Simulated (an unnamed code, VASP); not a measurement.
# Ga2Se3 (alpha-Ga2Se3 ferroelectric layer 3 layers, AB) in two plane-wave programs, part 2 of 2

Aim: how closely do two programs agree when they are given the same cell, functional and k mesh? Of the first pair: The structure shown is the start of the unnamed-code relaxation below; VASP solves that cell, so the two are compared at the walk's first step.

VASP 6.6.1 and the unnamed code.

So far: The structure; the unnamed code: relaxation, PBE with D3(BJ).

## Step 3: VASP: single point, PBE with D3(BJ), start cell, pair 1

Level of this step: PBE with D3(BJ); plane waves and PAW (Se, Ga_d) (VASP).

The same cell, functional, mesh and smearing now go to VASP, with its own data sets.

Lines of VASP's logs that name or quote its potential files are left out.

INCAR

```
SYSTEM = Ga2Se3
PREC = Accurate
ENCUT = 400
EDIFF = 1E-06
NELM = 120
ISMEAR = -1
SIGMA = 0.05
LREAL = .FALSE.
ALGO = Normal
GGA = PE
IVDW = 12
NBANDS = 81
LORBIT = 11
LWAVE = .FALSE.
LCHARG = .FALSE.
ISIF = 2
LDIPOL = .TRUE.
IDIPOL = 3
DIPOL = 0.5 0.5 0.501
LVHAR = .TRUE.
LASPH = .TRUE.
GGA_COMPAT = .FALSE.
NELMDL = -8
KPAR = 4
```

POSCAR

```
Ga2Se3
1.0
    3.8400000000      0.0000000000      0.0000000000
   -1.9200000000      3.3255380000      0.0000000000
    0.0000000000      0.0000000000     82.8104450000
Se Ga
9 6
Direct
    0.0000000000      0.0000000000      0.3435556952
    0.3333332832      0.6666665664      0.3877471737
    0.0000000000      0.0000000000      0.4228953002
    0.6666667168      0.3333334336      0.4603301914
    0.0000000000      0.0000000000      0.5045216699
    0.6666667168      0.3333334336      0.5396698086
    0.0000000000      0.0000000000      0.5771046998
    0.3333332832      0.6666665664      0.6212961783
    0.0000000000      0.0000000000      0.6564443048
    0.3333332832      0.6666665664      0.3585238070
    0.6666667168      0.3333334336      0.4078005860
    0.0000000000      0.0000000000      0.4752983033
    0.3333332832      0.6666665664      0.5245750944
    0.3333332832      0.6666665664      0.5920728116
    0.6666667168      0.3333334336      0.6413495906
```

KPOINTS

```
Automatic mesh
0
Gamma
12 12 1
0 0 0
```

PAW data sets: Se and Ga_d (PBE family, release 64).

The run is started by

```console
$ mpirun -np 4 vasp_std
```

Numbers of over 12 decimals in the logs are rounded to 6 here.

Output:

```text
[banner, memory and clock lines left out]
running    4 mpi-ranks, on    1 nodes
 distrk:  each k-point on    1 cores,    4 groups
 distr:  one band on    1 cores,    1 groups

 POSCAR found type information on POSCAR SeGa
 POSCAR found :  2 types and      15 ions
 LDA part: xc-table for (Slater+PW92), standard interpolation
|                                                                             |
|           W    W    AA    RRRRR   N    N  II  N    N   GGGG   !!!           |
|           W    W   A  A   R    R  NN   N  II  NN   N  G    G  !!!           |
|           W    W  A    A  R    R  N N  N  II  N N  N  G       !!!           |
|           W WW W  AAAAAA  RRRRR   N  N N  II  N  N N  G  GGG   !            |
|           WW  WW  A    A  R   R   N   NN  II  N   NN  G    G                |
|           W    W  A    A  R    R  N    N  II  N    N   GGGG   !!!           |
|                                                                             |
|     One of the lattice vectors is very long (>50 A), but AMIN is rather     |
|     large. This can spoil convergence since charge sloshing might occur     |
|     along the long lattice vector. If problems with convergence are         |
|     observed, try to decrease AMIN to a smaller value (e.g. 0.01).          |
|     Note: This warning only applies if the self-consistency cycle is        |
|     used.                                                                   |
|                                                                             |

 POSCAR, INCAR and KPOINTS ok, starting setup
 FFT: planning ... GRIDC
 FFT: planning ... GRID_SOFT
 FFT: planning ... GRID
 WAVECAR not read
 entering main loop
       N       E                     dE             d eps       ncg     rms          rms(c)
DAV:   1     0.100665898615E+04    0.10067E+04   -0.48395E+04  3694   0.123E+03
DAV:   2     0.943569694218E+02   -0.91230E+03   -0.88330E+03  4212   0.311E+02
DAV:   3    -0.467230741597E+02   -0.14108E+03   -0.13886E+03  3871   0.124E+02
DAV:   4    -0.576339082093E+02   -0.10911E+02   -0.10843E+02  4275   0.388E+01
DAV:   5    -0.578383610436E+02   -0.20445E+00   -0.20401E+00  4052   0.520E+00
DAV:   6    -0.578463490758E+02   -0.79880E-02   -0.79847E-02  4548   0.946E-01
DAV:   7    -0.578464814212E+02   -0.13235E-03   -0.13231E-03  4132   0.119E-01
DAV:   8    -0.578464861196E+02   -0.46983E-05   -0.46979E-05  4420   0.202E-02    0.955E+00
DAV:   9    -0.566098317349E+02    0.12367E+01   -0.24649E+00  4626   0.327E+01    0.642E+00
DAV:  10    -0.303136001673E+03   -0.24653E+03   -0.13362E+03  4751   0.484E+01    0.385E+01
DAV:  11    -0.342464317488E+02    0.26889E+03   -0.66714E+02  4430   0.566E+01    0.124E+01
DAV:  12    -0.543074581262E+02   -0.20061E+02   -0.21513E+02  3630   0.253E+01    0.575E+00
DAV:  13    -0.575994763335E+02   -0.32920E+01   -0.48272E+01  3876   0.193E+01    0.455E+00
DAV:  14    -0.568877657213E+02    0.71171E+00   -0.22230E+01  3898   0.107E+01    0.230E+00
[...]
DAV:  42    -0.563147694647E+02    0.53794E-04   -0.99894E-05  3484   0.263E-02    0.340E-02
DAV:  43    -0.563147850393E+02   -0.15575E-04   -0.11015E-05  3396   0.108E-02    0.345E-02
DAV:  44    -0.563147831301E+02    0.19092E-05   -0.46121E-07  2052   0.251E-03    0.342E-02
DAV:  45    -0.563147669655E+02    0.16165E-04   -0.17803E-07  2044   0.384E-03    0.334E-02
DAV:  46    -0.563145900127E+02    0.17695E-03   -0.19398E-05  3404   0.444E-02    0.244E-02
DAV:  47    -0.563144537097E+02    0.13630E-03   -0.33923E-05  3348   0.556E-02    0.200E-02
DAV:  48    -0.563144532236E+02    0.48612E-06   -0.21691E-05  3132   0.112E-02    0.197E-02
DAV:  49    -0.563144534737E+02   -0.25013E-06   -0.10072E-06  2404   0.355E-03
   1 F= -.60555719E+02 E0= -.60551784E+02  d E =-.787086E-02
```

Parts of OUTCAR (step 3):

```text
ion  position               nearest neighbor table
   1  0.000  0.000  0.344-  10 2.54  10 2.54  10 2.54
   2  0.333  0.667  0.388-  10 2.42  11 2.77  11 2.77  11 2.77
   3  0.000  0.000  0.423-  11 2.55  11 2.55  11 2.55
   4  0.667  0.333  0.460-  12 2.54  12 2.54  12 2.54
   5  0.000  0.000  0.505-  12 2.42  13 2.77  13 2.77  13 2.77
   6  0.667  0.333  0.540-  13 2.55  13 2.55  13 2.55
   7  0.000  0.000  0.577-  14 2.54  14 2.54  14 2.54
   8  0.333  0.667  0.621-  14 2.42  15 2.77  15 2.77  15 2.77
   9  0.000  0.000  0.656-  15 2.55  15 2.55  15 2.55
  10  0.333  0.667  0.359-   2 2.42   1 2.54   1 2.54   1 2.54
  11  0.667  0.333  0.408-   3 2.55   3 2.55   3 2.55   2 2.77   2 2.77   2 2.77
  12  0.000  0.000  0.475-   5 2.42   4 2.54   4 2.54   4 2.54
  13  0.333  0.667  0.525-   6 2.55   6 2.55   6 2.55   5 2.77   5 2.77   5 2.77
  14  0.333  0.667  0.592-   8 2.42   7 2.54   7 2.54   7 2.54
  15  0.667  0.333  0.641-   9 2.55   9 2.55   9 2.55   8 2.77   8 2.77   8 2.77

  LATTYP: Found a hexagonal cell.
 ALAT       =     3.8400000000
 C/A-ratio  =    21.5652200521

 Subroutine GETGRP returns: Found  6 space group operations
 (whereof  6 operations were pure point group operations)

The static configuration has the point symmetry C_3v.

 Found     19 irreducible k-points:

   k-points           NKPTS =     19   k-points in BZ     NKDIM =     19   number of bands    NBANDS=     81

   dimension x,y,z NGX =    28 NGY =   28 NGZ =  540
   dimension x,y,z NGXF=    56 NGYF=   56 NGZF= 1080

   ENCUT  =  400.0 eV  29.40 Ry    5.42 a.u.   6.26  6.26135.04*2*pi/ulx,y,z

   NELECT =     132.0000    total number of electrons

 k-points in reciprocal lattice and weights: Automatic mesh
   0.00000000  0.00000000  0.00000000       0.007
   0.08333333  0.00000000  0.00000000       0.042
   0.16666667  0.00000000  0.00000000       0.042
   0.25000000  0.00000000  0.00000000       0.042
   0.33333333  0.00000000  0.00000000       0.042
   0.41666667  0.00000000  0.00000000       0.042
   0.50000000  0.00000000  0.00000000       0.021
   0.08333333  0.08333333  0.00000000       0.042
   0.16666667  0.08333333  0.00000000       0.083
[...]
0.33333333  0.25000000  0.00000000       0.083
   0.33333333  0.33333333  0.00000000       0.014

 dipolmoment           0.000000      0.000000      0.124359 electrons x Angstroem

 average (electrostatic) potential at core
       1 -61.3769       2 -60.5602       3 -60.5895       4 -60.8800       5 -60.0854
       6 -60.1473       7 -60.4742       8 -59.7272       9 -59.6980      10 -73.6054
      11 -73.1095      12 -73.0900      13 -72.6661      14 -72.6803      15 -72.2488

 E-fermi :  -2.0513

 k-point     1 :       0.0000    0.0000    0.0000
  band No.  band energies     occupation
    ...
     63      -2.5983      1.99996
     64      -2.5983      1.99996
     65      -2.2241      1.93888
     66      -2.2241      1.93887
     67      -2.1167      1.57466
     68      -1.5591      0.00011
     69      -1.1684      0.00000
     70      -0.6905      0.00000
     71      -0.4672      0.00000
     72      -0.1445      0.00000
    ...

 k-point     2 :       0.0833    0.0000    0.0000
  band No.  band energies     occupation
    ...
     62      -2.8249      2.00000
     63      -2.8209      2.00000
     64      -2.5398      1.99989
     65      -2.4773      1.99960
     66      -2.1499      1.75581
     67      -1.6660      0.00090
     68      -1.1088      0.00000
     69      -0.7306      0.00000
     70      -0.4604      0.00000
     71      -0.1384      0.00000
    ...

 k-point     3 :       0.1667    0.0000    0.0000
  band No.  band energies     occupation
    ...
     62      -3.0609      2.00000
     63      -2.9959      2.00000
     64      -2.9928      2.00000
     65      -2.5269      1.99985
     66      -2.1293      1.65287
     67      -1.2048      0.00000
     68      -0.6858      0.00000
     69      -0.4248      0.00000
     70      -0.2585      0.00000
     71       0.1112      0.00000
    ...

 Edisp (eV)   -4.24127

  Total      -6.30499    -6.30499   -11.56875     0.00000     0.00000     0.00000
  in kB      -9.55249    -9.55250   -17.52745     0.00000     0.00000     0.00000
  external pressure =      -12.21 kB  Pullay stress =        0.00 kB

  energy-cutoff  :      400.00
  volume of cell :     1057.49
      direct lattice vectors                 reciprocal lattice vectors
     3.840000000  0.000000000  0.000000000     0.260416667  0.150351612  0.000000000
    -1.920000000  3.325538000  0.000000000     0.000000000  0.300703225  0.000000000
     0.000000000  0.000000000 82.810445000     0.000000000  0.000000000  0.012075771

 POSITION                                       TOTAL-FORCE (eV/Angst)
 -----------------------------------------------------------------------------------
      0.00000      0.00000     28.45000         0.000000     -0.000000      0.768123
      0.00000      2.21702     32.10952        -0.000000     -0.000000     -0.167616
      0.00000      0.00000     35.02015        -0.000000      0.000000     -0.181897
      1.92000      1.10851     38.12015         0.000000      0.000000      0.812306
      0.00000      0.00000     41.77966         0.000000     -0.000000     -0.107762
      1.92000      1.10851     44.69030        -0.000000     -0.000000     -0.149512
      0.00000      0.00000     47.79030         0.000000     -0.000000      0.792618
      0.00000      2.21702     51.44981         0.000000     -0.000000     -0.178393
      0.00000      0.00000     54.36044         0.000000     -0.000000     -0.177455
      0.00000      2.21702     29.68952        -0.000000     -0.000000     -0.086804
      1.92000      1.10851     33.77015        -0.000000      0.000000     -0.326872
      0.00000      0.00000     39.35966         0.000000     -0.000000     -0.164303
      0.00000      2.21702     43.44030         0.000000     -0.000000     -0.354441
      0.00000      2.21702     49.02981        -0.000000     -0.000000     -0.200287
      1.92000      1.10851     53.11044         0.000000      0.000000     -0.277704
 -----------------------------------------------------------------------------------
    total drift:                               -0.000000      0.000178     -0.003993

  FREE ENERGIE OF THE ION-ELECTRON SYSTEM (eV)
  ---------------------------------------------------
  free  energy   TOTEN  =       -60.5557192553 eV

  energy  without entropy=      -60.5478483997  energy(sigma->0) =      -60.55178383

 vacuum level on the upper side and lower side of the slab         3.799         2.034

 total charge
# of ion       s       p       d       tot
------------------------------------------
    1        1.473   2.311   0.024   3.808
    2        1.471   2.328   0.025   3.823
    3        1.476   2.316   0.026   3.818
    4        1.477   2.302   0.026   3.805
    5        1.470   2.328   0.025   3.823
    6        1.476   2.316   0.026   3.818
    7        1.477   2.299   0.026   3.803
    8        1.471   2.326   0.025   3.821
    9        1.475   2.312   0.025   3.812
   10        0.866   0.654  10.000  11.520
   11        0.819   0.609  10.017  11.446
   12        0.865   0.655  10.000  11.521
   13        0.815   0.610  10.017  11.443
   14        0.865   0.656  10.000  11.521
   15        0.815   0.611  10.017  11.442
--------------------------------------------------
tot         18.313  24.633  60.279 103.225

[... 3 further parts left out ...]
```

## Step 4: Comparison

Known differences besides the potentials themselves: the unnamed code cuts the interaction across the vacuum, VASP repeats the sheet with a dipole correction (LDIPOL); the data sets hold 222 valence electrons in the unnamed code (on its PAW soft_1 files) and 132 in VASP; the cutoff is 420 eV in the unnamed code and 400 eV in VASP. Total energies have different zeros and are not compared.

Forces on 8 of the 15 atoms, those with the largest forces and the largest differences (eV/Å; atoms numbered as in POSCAR):

```csv
atom,"unnamed code x, y, z","VASP x, y, z"
Se1,"0.000, 0.000, 0.791","0.000, 0.000, 0.768"
Se4,"0.000, 0.000, 0.837","0.000, 0.000, 0.812"
Se7,"0.000, 0.000, 0.809","0.000, 0.000, 0.793"
Se9,"0.000, 0.000, -0.196","0.000, 0.000, -0.177"
Ga11,"0.000, 0.000, -0.324","0.000, 0.000, -0.327"
Ga13,"0.000, 0.000, -0.350","0.000, 0.000, -0.354"
Ga14,"0.000, 0.000, -0.195","0.000, 0.000, -0.200"
Ga15,"0.000, 0.000, -0.278","0.000, 0.000, -0.278"
```

The forces differ by 7.7 meV/Å r.m.s., which is 3.3 % of the r.m.s. force of 0.232 eV/Å (both taken over all components). Where the cell holds vacuum, a pressure given here is an average over it and none of the material.

## Step 5: unnamed code: relaxation, PBE with D3(BJ)

This run makes the geometry at which the two programs are then compared.

The structure compared here is the end of the unnamed-code relaxation.

This is the run of step 2 again, met here at its other cell.

## Step 6: VASP: single point, PBE with D3(BJ), relaxed cell, pair 2

The same cell, functional, mesh and smearing now go to VASP, with its own data sets.

INCAR is that of step 3.

POSCAR

```
Ga2Se3
1.0
    3.7907772239      0.0000000000      0.0000000000
   -1.8953886119      3.2829093759      0.0000000000
    0.0000000000      0.0000000000     82.8104453331
Se Ga
9 6
Direct
    0.0000000000      0.0000000000      0.3484511762
    0.3333333333      0.6666666667      0.3906719758
    0.0000000000      0.0000000000      0.4249538359
    0.6666666667      0.3333333333      0.4625317645
    0.0000000000      0.0000000000      0.5046967937
    0.6666666667      0.3333333333      0.5389100447
    0.0000000000      0.0000000000      0.5754093060
    0.3333333333      0.6666666667      0.6175826041
    0.0000000000      0.0000000000      0.6519948774
    0.3333333333      0.6666666667      0.3623466789
    0.6666666667      0.3333333333      0.4097379253
    0.0000000000      0.0000000000      0.4763046253
    0.3333333333      0.6666666667      0.5236620122
    0.3333333333      0.6666666667      0.5891818145
    0.6666666667      0.3333333333      0.6367497808
```

KPOINTS is that of step 3.

The run is started by

```console
$ mpirun -np 4 vasp_std
```

Output:

```text
[banner, memory and clock lines left out]
running    4 mpi-ranks, on    1 nodes
[...]
LDA part: xc-table for (Slater+PW92), standard interpolation
 [... a notice as in an earlier step ...]

 POSCAR, INCAR and KPOINTS ok, starting setup
[...]
entering main loop
       N       E                     dE             d eps       ncg     rms          rms(c)
DAV:   1     0.103240055430E+04    0.10324E+04   -0.48614E+04  3662   0.125E+03
DAV:   2     0.980963944717E+02   -0.93430E+03   -0.90546E+03  4176   0.317E+02
DAV:   3    -0.465691935316E+02   -0.14467E+03   -0.14242E+03  3903   0.128E+02
DAV:   4    -0.577544742905E+02   -0.11185E+02   -0.11119E+02  4228   0.396E+01
[...]
DAV:  59    -0.563960725043E+02    0.75789E-04   -0.54595E-05  3793   0.473E-02    0.392E-02
DAV:  60    -0.563960745385E+02   -0.20342E-05   -0.47541E-05  3308   0.192E-02    0.423E-02
DAV:  61    -0.563960742880E+02    0.25049E-06   -0.23680E-06  3108   0.536E-03
   1 F= -.60882007E+02 E0= -.60877481E+02  d E =-.905149E-02
```

From OUTCAR (step 6):

```text
 Edisp (eV)   -4.48593

  Total      -0.21358    -0.21358    -0.12440    -0.00000     0.00000     0.00000
  in kB      -0.33205    -0.33205    -0.19340    -0.00000     0.00000     0.00000
  external pressure =       -0.29 kB  Pullay stress =        0.00 kB

 POSITION                                       TOTAL-FORCE (eV/Angst)
 -----------------------------------------------------------------------------------
      0.00000      0.00000     28.85540        -0.000000     -0.000000     -0.025055
     -0.00000      2.18861     32.35172        -0.000000      0.000000      0.000649
      0.00000      0.00000     35.19062        -0.000000     -0.000000      0.017807
      1.89539      1.09430     38.30246        -0.000000      0.000000     -0.023424
      0.00000      0.00000     41.79417        -0.000000     -0.000000      0.004300
      1.89539      1.09430     44.62738        -0.000000     -0.000000      0.020619
      0.00000      0.00000     47.64990        -0.000000     -0.000000     -0.020773
     -0.00000      2.18861     51.14229        -0.000000     -0.000000      0.006199
      0.00000      0.00000     53.99199        -0.000000     -0.000000      0.021469
     -0.00000      2.18861     30.00609         0.000000     -0.000000      0.008559
      1.89539      1.09430     33.93058         0.000000      0.000000     -0.003798
      0.00000      0.00000     39.44300        -0.000000     -0.000000      0.008770
     -0.00000      2.18861     43.36468        -0.000000      0.000000     -0.008050
     -0.00000      2.18861     48.79041        -0.000000      0.000000     -0.000351
      1.89539      1.09430     52.72953         0.000000     -0.000000     -0.006920
 -----------------------------------------------------------------------------------
    total drift:                                0.000002     -0.000003      0.001109

  FREE ENERGIE OF THE ION-ELECTRON SYSTEM (eV)
  ---------------------------------------------------
  free  energy   TOTEN  =       -60.8820067908 eV

  energy  without entropy=      -60.8729553006  energy(sigma->0) =      -60.87748105

[... 1 part as in an earlier step ...]

[... 2 further parts left out ...]
[key lines of the parts left out:]
E-fermi :  -1.9426
```

## Step 7: Differences

What differs besides the data sets and the points named for the pairs above, as far as they apply: the data sets hold 222 valence electrons in the unnamed code (on its PAW soft_1 files) and 132 in VASP. Total energies have different zeros and are not compared.

The largest component of a force difference here is 25 meV/Å. VASP's last cycles still show a density residual of 4e-03, so its state may not be settled. Where the cell holds vacuum, a pressure given here is an average over it and none of the material.

## Step 8: What came out

* r.m.s. force difference (single point, PBE with D3(BJ), start cell, pair 1): 3.3 % of the r.m.s. force
* r.m.s. force difference (single point, PBE with D3(BJ), relaxed cell, pair 2): 8.3 meV/Å

**Reading.** The r.m.s. force difference is 3.3 % of the r.m.s. force (single point, PBE with D3(BJ), start cell, pair 1), beyond the 3 % picked in this series as the mark of a large difference. The data sets hold unlike numbers of valence electrons (222 in the unnamed code and 132 in VASP), so part of the differences may come from the potentials. How closely two codes agree says nothing of how well the functional describes the real material.

[Lines on the potential files, build, host, timing and source positions are cut from VASP's logs without a mark.]

[Logs are printed without paths, hosts, clocks, repeated set-up lines and the standing remarks that a program may print on its own settings, such as how far it seeks lower states.]

[Hosts, paths, dates, database ids (printed as entryN), source tags and the programs' standing remarks are cut or masked in the printed files.]

[VASP runs that did not converge can be left out without a line of their own.]
